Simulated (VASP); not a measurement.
# LaCr2Si2C: structure and properties in VASP, part 4 of 14

Aim: relax LaCr2Si2C, then compute properties on the relaxed cell. The start is a computed cell from the Materials Project.

VASP 6.6.1, plane waves and PAW; the level of theory is named at each step.

Still holding for the runs below: The k-mesh is coarse for a metal. A U on the itinerant d states of such a compound is hard to justify; it moves the bands at the Fermi level and favours large moments.

So far, largest spin moment in the PAW sphere (μB): step 2 (magnetic order: ferromagnetic) 2.59; step 3 (magnetic order: antiferromagnetic within the cell) 2.77.

### Step 4. Magnetic order: antiferromagnetic, q = (0, 0, 1/2)

Level of this step: rev-vdW-DF2, DFT+U (Cr d 4 eV), spin-polarised from an antiferromagnetic start; plane waves and PAW (La, Cr_pv, Si, C) (VASP).

System of this step: LaCr2Si2C. The structure is tetragonal, space group P4/mmm (No. 123). Conventional cell: a = 4.021 Å, b = 4.021 Å, c = 5.559 Å, α = 90.00°, β = 90.00°, γ = 90.00°. La has 2 C at 2.78 Å and 8 Si at 3.11 Å nearest. Nearest to Cr lie 2 C at 2.01 Å and 4 Si at 2.53 Å. Nearest to Si lie 2 Si at 2.50 to 3.06 Å and 4 Cr at 2.53 Å and 4 La at 3.11 Å. Nearest to C lie 4 Cr at 2.01 Å and 2 La at 2.78 Å. Farther neighbours are not listed.

Next, a pattern with opposite moments, which needs a doubled cell; q is given in the reciprocal vectors of the primitive cell.

The input, INCAR:

```
SYSTEM = LaCr2Si2C
PREC = Accurate
ENCUT = 520
EDIFF = 1E-06
NELM = 150
ISMEAR = 0
SIGMA = 0.05
LREAL = .FALSE.
ALGO = Normal
GGA = MK
AGGAC = 0
LUSE_VDW = .TRUE.
PARAM1 = 0.1234
PARAM2 = 0.711357
ZAB_VDW = -1.8867
LASPH = .TRUE.
NBANDS = 65
ISPIN = 2
MAGMOM = 0 0 3 -3 3 -3 0 0 0 0 0 0
LDAU = .TRUE.
LDAUTYPE = 2
LDAUL = -1 2 -1 -1
LDAUU = 0 4 0 0
LDAUJ = 0 0 0 0
LDAUPRINT = 1
LMAXMIX = 6
AMIX = 0.2
BMIX = 1E-04
AMIX_MAG = 0.8
BMIX_MAG = 1E-04
LORBIT = 11
LWAVE = .FALSE.
LCHARG = .FALSE.
KPAR = 8
ISIF = 2
```

The input, POSCAR:

```
LaCr2Si2C
1.0
    4.0207253300      0.0000000000      0.0000000000
    0.0000000000      4.0207253300      0.0000000000
    0.0000000000      0.0000000000     11.1180459600
La Cr Si C
2 4 4 2
Direct
    0.0000000000      0.0000000000      0.0000000000
    0.0000000000      0.0000000000      0.5000000000
    0.0000000000      0.5000000000      0.2500000000
    0.0000000000      0.5000000000      0.7500000000
    0.5000000000      0.0000000000      0.2500000000
    0.5000000000      0.0000000000      0.7500000000
    0.5000000000      0.5000000000      0.3876514950
    0.5000000000      0.5000000000      0.8876514950
    0.5000000000      0.5000000000      0.1123485050
    0.5000000000      0.5000000000      0.6123485050
    0.0000000000      0.0000000000      0.2500000000
    0.0000000000      0.0000000000      0.7500000000
```

The input, KPOINTS:

```
Automatic mesh
0
Gamma
6 6 2
0 0 0
```

The projector-augmented-wave data sets are La, Cr_pv, Si and C (PBE family, release 64).

The run is started by

```console
$ mpirun -np 8 vasp_std
```

Output:

```text
[banner, memory and clock lines left out]
running    8 mpi-ranks, on    1 nodes
 distrk:  each k-point on    1 cores,    8 groups
 distr:  one band on    1 cores,    1 groups

 POSCAR found type information on POSCAR LaCrSiC
 POSCAR found :  4 types and      12 ions
 [... a notice as in an earlier step ...]

 [... a notice as in an earlier step ...]

 [... a notice as in an earlier step ...]

 LDA part: xc-table for (Slater+PW92), standard interpolation
 POSCAR, INCAR and KPOINTS ok, starting setup
 FFT: planning ... GRIDC
 FFT: planning ... GRID_SOFT
 FFT: planning ... GRID
 WAVECAR not read
 entering main loop
       N       E                     dE             d eps       ncg     rms          rms(c)
DAV:   1     0.114837371690E+04    0.11484E+04   -0.41154E+04  6184   0.201E+03
DAV:   2     0.144470488886E+03   -0.10039E+04   -0.93595E+03  5544   0.489E+02
DAV:   3    -0.494812820980E+02   -0.19395E+03   -0.18029E+03  6701   0.197E+02
DAV:   4    -0.712258993482E+02   -0.21745E+02   -0.20284E+02  9102   0.659E+01
DAV:   5    -0.730783002778E+02   -0.18524E+01   -0.17685E+01 10038   0.184E+01    0.474E+01
DAV:   6    -0.625790026821E+02    0.10499E+02   -0.20540E+02  8112   0.631E+01    0.284E+01
DAV:   7    -0.563277481918E+02    0.62513E+01   -0.72842E+01  9064   0.462E+01    0.146E+01
DAV:   8    -0.572734076516E+02   -0.94566E+00   -0.92455E+00  9008   0.146E+01    0.936E+00
DAV:   9    -0.575494048861E+02   -0.27600E+00   -0.28248E+00  7616   0.840E+00    0.499E+00
DAV:  10    -0.576767458628E+02   -0.12734E+00   -0.11993E+00  9168   0.473E+00    0.332E+00
DAV:  11    -0.576447205220E+02    0.32025E-01   -0.20683E-01  7824   0.230E+00    0.167E+00
DAV:  12    -0.576824649398E+02   -0.37744E-01   -0.18826E-01  7494   0.228E+00    0.645E-01
DAV:  13    -0.576908697059E+02   -0.84048E-02   -0.35035E-02  9136   0.944E-01    0.450E-01
DAV:  14    -0.576924345058E+02   -0.15648E-02   -0.61488E-03  8512   0.304E-01    0.358E-01
DAV:  15    -0.576932469346E+02   -0.81243E-03   -0.34275E-03  7536   0.250E-01    0.205E-01
DAV:  16    -0.576944033115E+02   -0.11564E-02   -0.13482E-03  8504   0.142E-01    0.129E-01
DAV:  17    -0.576951442088E+02   -0.74090E-03   -0.96343E-04  7512   0.146E-01    0.552E-02
DAV:  18    -0.576952122114E+02   -0.68003E-04   -0.30789E-04  8448   0.853E-02    0.349E-02
DAV:  19    -0.576952644004E+02   -0.52189E-04   -0.10650E-04  8096   0.406E-02    0.241E-02
DAV:  20    -0.576952679009E+02   -0.35006E-05   -0.22599E-05  7152   0.240E-02    0.105E-02
DAV:  21    -0.576952684020E+02   -0.50104E-06   -0.75401E-06  7136   0.134E-02
   1 F= -.57695268E+02 E0= -.57690480E+02  d E =-.957671E-02  mag=     0.0000
```

Run time: 7.2 min. Hardware: 8 MPI ranks of AMD EPYC 7R43, shared host; peak memory 7.5 GiB.

OUTCAR, selected parts (step 4):

```text
  LATTYP: Found a simple tetragonal cell.
 ALAT       =     4.0207253300
 C/A-ratio  =     2.7651841515

The static configuration has the point symmetry D_4h.

 Found     20 irreducible k-points:

   k-points           NKPTS =     20   k-points in BZ     NKDIM =     20   number of bands    NBANDS=     65

   dimension x,y,z NGX =    30 NGY =   30 NGZ =   84
   dimension x,y,z NGXF=    60 NGYF=   60 NGZF=  168

   ENCUT  =  520.0 eV  38.22 Ry    6.18 a.u.   7.48  7.48 20.67*2*pi/ulx,y,z

   NELECT =      94.0000    total number of electrons

atom =   3  type =  2  l = 2

 onsite density matrix

spin component  1

  0.3664 -0.0000  0.0000 -0.0000 -0.0000
 -0.0000  0.8016  0.0000 -0.0000 -0.0000
  0.0000  0.0000  0.7005 -0.0000 -0.1141
 -0.0000 -0.0000 -0.0000  0.7637  0.0000
 -0.0000 -0.0000 -0.1141  0.0000  0.6905

spin component  2

  0.2206 -0.0000  0.0000  0.0000  0.0000
 -0.0000  0.0854  0.0000  0.0000 -0.0000
  0.0000  0.0000  0.1698 -0.0000  0.1097
  0.0000  0.0000 -0.0000  0.1701 -0.0000
  0.0000 -0.0000  0.1097 -0.0000  0.2968

 occupancies and eigenvectors

  o =  0.0854  v =  0.0000  0.0000  0.0000  0.0000  0.0000  0.0000  1.0000 -0.0000 -0.0000  0.0000      0.0000  0.0000  0.0000  0.0000  0.0000  0.0000  0.0000  0.0000  0.0000  0.0000
  o =  0.1066  v =  0.0000  0.0000  0.0000  0.0000  0.0000  0.0000  0.0000  0.8663 -0.0000 -0.4995      0.0000  0.0000  0.0000  0.0000  0.0000  0.0000  0.0000  0.0000  0.0000  0.0000
  o =  0.1701  v =  0.0000  0.0000  0.0000  0.0000  0.0000  0.0000 -0.0000 -0.0000 -1.0000  0.0000      0.0000  0.0000  0.0000  0.0000  0.0000  0.0000  0.0000  0.0000  0.0000  0.0000
  o =  0.2206  v =  0.0000  0.0000  0.0000  0.0000  0.0000  1.0000  0.0000  0.0000  0.0000  0.0000      0.0000  0.0000  0.0000  0.0000  0.0000  0.0000  0.0000  0.0000  0.0000  0.0000
  o =  0.3600  v =  0.0000  0.0000  0.0000  0.0000  0.0000  0.0000 -0.0000 -0.4995  0.0000 -0.8663      0.0000  0.0000  0.0000  0.0000  0.0000  0.0000  0.0000  0.0000  0.0000  0.0000
  o =  0.3664  v =  1.0000  0.0000  0.0000  0.0000  0.0000  0.0000  0.0000  0.0000  0.0000  0.0000      0.0000  0.0000  0.0000  0.0000  0.0000  0.0000  0.0000  0.0000  0.0000  0.0000
  o =  0.5813  v =  0.0000 -0.0000 -0.6916 -0.0000 -0.7223  0.0000  0.0000  0.0000  0.0000  0.0000      0.0000  0.0000  0.0000  0.0000  0.0000  0.0000  0.0000  0.0000  0.0000  0.0000
  o =  0.7637  v =  0.0000 -0.0000  0.0000 -1.0000 -0.0000  0.0000  0.0000  0.0000  0.0000  0.0000      0.0000  0.0000  0.0000  0.0000  0.0000  0.0000  0.0000  0.0000  0.0000  0.0000
  o =  0.8016  v =  0.0000  1.0000 -0.0000 -0.0000  0.0000  0.0000  0.0000  0.0000  0.0000  0.0000      0.0000  0.0000  0.0000  0.0000  0.0000  0.0000  0.0000  0.0000  0.0000  0.0000
  o =  0.8097  v =  0.0000  0.0000  0.7223 -0.0000 -0.6916  0.0000  0.0000  0.0000  0.0000  0.0000      0.0000  0.0000  0.0000  0.0000  0.0000  0.0000  0.0000  0.0000  0.0000  0.0000

atom =   4  type =  2  l = 2

 onsite density matrix

spin component  1

  0.2206 -0.0000  0.0000 -0.0000  0.0000
 -0.0000  0.0854 -0.0000  0.0000  0.0000
  0.0000 -0.0000  0.1698 -0.0000  0.1097
 -0.0000  0.0000 -0.0000  0.1701 -0.0000
  0.0000  0.0000  0.1097 -0.0000  0.2968

spin component  2

  0.3664 -0.0000  0.0000  0.0000 -0.0000
 -0.0000  0.8016  0.0000 -0.0000  0.0000
  0.0000  0.0000  0.7005  0.0000 -0.1141
  0.0000 -0.0000  0.0000  0.7637  0.0000
 -0.0000  0.0000 -0.1141  0.0000  0.6905

 occupancies and eigenvectors

  o =  0.0854  v =  0.0000  1.0000 -0.0000  0.0000  0.0000  0.0000  0.0000  0.0000  0.0000  0.0000      0.0000  0.0000  0.0000  0.0000  0.0000  0.0000  0.0000  0.0000  0.0000  0.0000
  o =  0.1066  v =  0.0000  0.0000  0.8663  0.0000 -0.4995  0.0000  0.0000  0.0000  0.0000  0.0000      0.0000  0.0000  0.0000  0.0000  0.0000  0.0000  0.0000  0.0000  0.0000  0.0000
  o =  0.1701  v =  0.0000  0.0000  0.0000  1.0000  0.0000  0.0000  0.0000  0.0000  0.0000  0.0000      0.0000  0.0000  0.0000  0.0000  0.0000  0.0000  0.0000  0.0000  0.0000  0.0000
  o =  0.2206  v =  1.0000  0.0000  0.0000  0.0000  0.0000  0.0000  0.0000  0.0000  0.0000  0.0000      0.0000  0.0000  0.0000  0.0000  0.0000  0.0000  0.0000  0.0000  0.0000  0.0000
  o =  0.3600  v =  0.0000 -0.0000 -0.4995 -0.0000 -0.8663  0.0000  0.0000  0.0000  0.0000  0.0000      0.0000  0.0000  0.0000  0.0000  0.0000  0.0000  0.0000  0.0000  0.0000  0.0000
  o =  0.3664  v =  0.0000  0.0000  0.0000  0.0000  0.0000  1.0000  0.0000  0.0000  0.0000  0.0000      0.0000  0.0000  0.0000  0.0000  0.0000  0.0000  0.0000  0.0000  0.0000  0.0000
  o =  0.5813  v =  0.0000  0.0000  0.0000  0.0000  0.0000  0.0000  0.0000 -0.6916 -0.0000 -0.7223      0.0000  0.0000  0.0000  0.0000  0.0000  0.0000  0.0000  0.0000  0.0000  0.0000
  o =  0.7637  v =  0.0000  0.0000  0.0000  0.0000  0.0000  0.0000 -0.0000 -0.0000  1.0000  0.0000      0.0000  0.0000  0.0000  0.0000  0.0000  0.0000  0.0000  0.0000  0.0000  0.0000
  o =  0.8016  v =  0.0000  0.0000  0.0000  0.0000  0.0000  0.0000 -1.0000  0.0000 -0.0000 -0.0000      0.0000  0.0000  0.0000  0.0000  0.0000  0.0000  0.0000  0.0000  0.0000  0.0000
  o =  0.8097  v =  0.0000  0.0000  0.0000  0.0000  0.0000  0.0000  0.0000  0.7223  0.0000 -0.6916      0.0000  0.0000  0.0000  0.0000  0.0000  0.0000  0.0000  0.0000  0.0000  0.0000

atom =   5  type =  2  l = 2

 onsite density matrix

spin component  1

[...]
o =  0.7637  v =  0.0000  0.0000  0.0000  0.0000  0.0000  0.0000 -1.0000  0.0000  0.0000  0.0000      0.0000  0.0000  0.0000  0.0000  0.0000  0.0000  0.0000  0.0000  0.0000  0.0000
  o =  0.8016  v =  0.0000  0.0000  0.0000  0.0000  0.0000  0.0000 -0.0000 -0.0000 -1.0000 -0.0000      0.0000  0.0000  0.0000  0.0000  0.0000  0.0000  0.0000  0.0000  0.0000  0.0000
  o =  0.8097  v =  0.0000  0.0000  0.0000  0.0000  0.0000  0.0000  0.0000  0.7223 -0.0000  0.6916      0.0000  0.0000  0.0000  0.0000  0.0000  0.0000  0.0000  0.0000  0.0000  0.0000

 E-fermi :   9.9273

 spin component 1
 k-point     1 :       0.0000    0.0000    0.0000
  band No.  band energies     occupation
    ...
     43       8.8548      1.00000
     44       8.9310      1.00000
     45       8.9506      1.00000
     46       9.1923      1.00000
     47       9.4251      1.00000
     48      10.1079      0.00000
     49      10.1079      0.00000
     50      10.5316      0.00000
     51      10.7314      0.00000
     52      11.1004      0.00000
    ...

 k-point     2 :       0.1667    0.0000    0.0000
  band No.  band energies     occupation
    ...
     43       8.4958      1.00000
     44       8.6898      1.00000
     45       8.8776      1.00000
     46       9.4076      1.00000
     47       9.5251      1.00000
     48      10.0290      0.00200
     49      10.2685      0.00000
     50      10.4529      0.00000
     51      10.6011      0.00000
     52      10.7525      0.00000
    ...

 k-point     3 :       0.3333    0.0000    0.0000
  band No.  band energies     occupation
    ...
     43       8.0070      1.00000
     44       8.0276      1.00000
     45       8.8150      1.00000
     46       9.4910      1.00000
     47       9.8969      0.80495
     48      10.2165      0.00000
     49      10.2549      0.00000
     50      10.3121      0.00000
     51      10.3199      0.00000
     52      11.1102      0.00000
    ...

 k-point     4 :       0.5000    0.0000    0.0000
  band No.  band energies     occupation
    ...
     44       7.9023      1.00000
     45       9.5019      1.00000
     46       9.5470      1.00000
     47       9.6097      1.00000
     48       9.8499      0.98566
     49       9.9452      0.30575
     50      10.5834      0.00000
     51      10.5924      0.00000
     52      10.7566      0.00000
     53      11.2980      0.00000
    ...

Total vdW correction in eV:     11.6525950

  Total        6.5499328      6.5499328      4.8045925      0.0000000      0.0000000      0.0000000
  in kB       58.3861922     58.3861922     42.8282038      0.0000000      0.0000000      0.0000000
  external PRESSURE =      53.2001961 kB  Pullay stress =       0.0000000 kB

  energy-cutoff  :      520.00
  volume of cell :      179.74
      direct lattice vectors                 reciprocal lattice vectors
     4.020725330  0.000000000  0.000000000     0.248711344  0.000000000  0.000000000
     0.000000000  4.020725330  0.000000000     0.000000000  0.248711344  0.000000000
     0.000000000  0.000000000 11.118045960     0.000000000  0.000000000  0.089943863

 POSITION                                       TOTAL-FORCE (eV/Angst)
 -----------------------------------------------------------------------------------
      0.00000      0.00000      0.00000         0.000000      0.000000      0.000000
      0.00000      0.00000      5.55902         0.000000      0.000000      0.000000
      0.00000      2.01036      2.77951         0.000000      0.000000      0.000000
      0.00000      2.01036      8.33853         0.000000      0.000000     -0.000000
      2.01036      0.00000      2.77951         0.000000      0.000000      0.000000
      2.01036      0.00000      8.33853         0.000000      0.000000     -0.000000
      2.01036      2.01036      4.30993         0.000000     -0.000000      0.331346
      2.01036      2.01036      9.86895         0.000000     -0.000000      0.331346
      2.01036      2.01036      1.24910        -0.000000     -0.000000     -0.331346
      2.01036      2.01036      6.80812        -0.000000     -0.000000     -0.331346
      0.00000      0.00000      2.77951         0.000000      0.000000      0.000000
      0.00000      0.00000      8.33853         0.000000      0.000000     -0.000000
 -----------------------------------------------------------------------------------
    total drift:                                0.000000     -0.000000      0.000000

  FREE ENERGIE OF THE ION-ELECTRON SYSTEM (eV)
  ---------------------------------------------------
  free  energy   TOTEN  =       -57.6952684020 eV

  energy  without entropy=      -57.6856916886  energy(sigma->0) =      -57.69048005

Total vdW correction in eV:     11.6523245

 total charge
# of ion       s       p       d       f       tot
--------------------------------------------------
    1        2.011   5.651   0.827   0.173   8.663
    2        2.011   5.651   0.827   0.173   8.663
    3        0.326   6.386   4.231   0.000  10.943
    4        0.326   6.386   4.231   0.000  10.943
    5        0.326   6.386   4.231   0.000  10.943
    6        0.326   6.386   4.231   0.000  10.943
    7        0.778   0.911   0.000   0.000   1.689
    8        0.778   0.911   0.000   0.000   1.689
    9        0.778   0.911   0.000   0.000   1.689
   10        0.778   0.911   0.000   0.000   1.689
   11        0.899   1.476   0.000   0.000   2.375
   12        0.899   1.476   0.000   0.000   2.375
--------------------------------------------------
tot         10.238  43.441  18.578   0.347  72.604

 magnetization (x)
# of ion       s       p       d       f       tot
--------------------------------------------------
    1        0.000   0.000   0.000   0.000   0.000
    2        0.000   0.000   0.000   0.000   0.000
    3        0.011   0.024   2.373   0.000   2.407
    4       -0.011  -0.024  -2.373   0.000  -2.407
    5        0.011   0.024   2.373   0.000   2.407
    6       -0.011  -0.024  -2.373   0.000  -2.407
    7       -0.020  -0.097   0.000   0.000  -0.117
    8        0.020   0.097   0.000   0.000   0.117
    9       -0.020  -0.097   0.000   0.000  -0.117
   10        0.020   0.097   0.000   0.000   0.117
   11       -0.030  -0.258   0.000   0.000  -0.288
   12        0.030   0.258   0.000   0.000   0.288
--------------------------------------------------
tot          0.000  -0.000   0.000   0.000  -0.000

[... 1 part as in an earlier step ...]

[... 6 further parts left out ...]
```

At this level the cell is under a pressure of 5.3 GPa, so at these settings it is away from equilibrium.

Numbers from this step:

```
SCF cycles              : 21
electrons               : 94
bands                   : 65
irreducible k-points    : 20
free energy (TOTEN)     : -57.6953 eV
energy at zero smearing : -57.6905 eV
Fermi energy            : 9.927 eV
pressure                : 5.320 GPa
```

Spin moment in the PAW sphere by atom:

```
atom  spin moment in the PAW sphere (μB)
 La1                                0.00
 La2                                0.00
 Cr3                                2.41
 Cr4                               -2.41
 Cr5                                2.41
 Cr6                               -2.41
 Si7                               -0.12
 Si8                                0.12
 Si9                               -0.12
Si10                                0.12
 C11                               -0.29
 C12                                0.29
```

Force by atom:

```
atom  x (eV/Å)  y (eV/Å)  z (eV/Å)   size
 La1     0.000     0.000     0.000  0.000
 La2     0.000     0.000     0.000  0.000
 Cr3     0.000     0.000     0.000  0.000
 Cr4     0.000     0.000     0.000  0.000
 Cr5     0.000     0.000     0.000  0.000
 Cr6     0.000     0.000     0.000  0.000
 Si7     0.000     0.000     0.331  0.331
 Si8     0.000     0.000     0.331  0.331
 Si9     0.000     0.000    -0.331  0.331
Si10     0.000     0.000    -0.331  0.331
 C11     0.000     0.000     0.000  0.000
 C12     0.000     0.000     0.000  0.000
```

The energy lies +13.8 meV an atom from the first pattern. The run ends antiferromagnetic with a largest moment of 2.41 μB, and the mesh shows no gap.

(Continued in part 5 of 14.)

[Lines on the potential files, build, host, timing and source positions are cut from VASP's logs without a mark.]

[Logs are printed without paths, hosts, clocks, repeated set-up lines and the standing remarks that a program may print on its own settings, such as how far it seeks lower states.]

[Hosts, paths, dates, database ids (printed as entryN), source tags and the programs' standing remarks are cut or masked in the printed files.]

[A measured line is paired with the nearest computed mode of its activity, which favours agreement.]

[In band tables of VASP the shares of atoms and orbitals are scaled to a sum of 1 inside the atoms' spheres.]
